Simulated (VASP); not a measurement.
OSZICAR of a VASP run on Pt (fcc):

File OSZICAR:
```
       N       E                     dE             d eps       ncg     rms           ort
DAV:   1     0.256369026947E+02    0.25637E+02   -0.49187E+03  4608   0.897E+02
DAV:   2    -0.612767566675E+01   -0.31765E+02   -0.30210E+02  4608   0.160E+02
DAV:   3    -0.640228829417E+01   -0.27461E+00   -0.27051E+00  4608   0.147E+01
DAV:   4    -0.640316203821E+01   -0.87374E-03   -0.87370E-03  4608   0.871E-01
DAV:   5    -0.640316770898E+01   -0.56708E-05   -0.56706E-05  4608   0.642E-02
SDA:   6    -0.568306203549E+01    0.72011E+00   -0.56706E-05  4608   0.110E+01   0.000E+00
CGA:   7    -0.600718566599E+01   -0.32412E+00   -0.32410E+00  4608   0.390E-01  -0.110E-02
CGA:   8    -0.603376083559E+01   -0.26575E-01   -0.26768E-01  4608   0.153E-02  -0.385E-03
CGA:   9    -0.603450674859E+01   -0.74591E-03   -0.74423E-03  4608   0.594E-04   0.725E-05
CGA:  10    -0.603453579351E+01   -0.29045E-04   -0.29402E-04  4608   0.659E-05  -0.167E-05
CGA:  11    -0.603453803178E+01   -0.22383E-05   -0.22168E-05  4608   0.651E-06   0.481E-06
CGA:  12    -0.603453839113E+01   -0.35935E-06   -0.33562E-06  4608   0.144E-06   0.135E-06
   1 F= -.60345384E+01 E0= -.60347006E+01  d E =0.486495E-03
```

Problem. Which electronic solver shows in the log?

Solution. It is blocked Davidson (ALGO = Normal, or the opening steps of other solvers) and then steepest descent (the opening step of the all-band solvers) and then all-band conjugate gradients (ALGO = All or Conjugate). The INCAR had ALGO = Conjugate.

Problem. Can the final energy be trusted as converged?

Solution. Self-consistency was reached. It stopped with EDIFF = 1E-6, NELM = 100 (PBE GGA, plane waves, VASP's PBE PAW potentials (set 64)).

The compound is Pt in the fcc structure. The cell was not relaxed at this level, and it is strained from cubic to face-centred orthorhombic (Fmmm). The run is one of a series of settings (ALGO = Conjugate against the base run), some of them coarse on purpose.
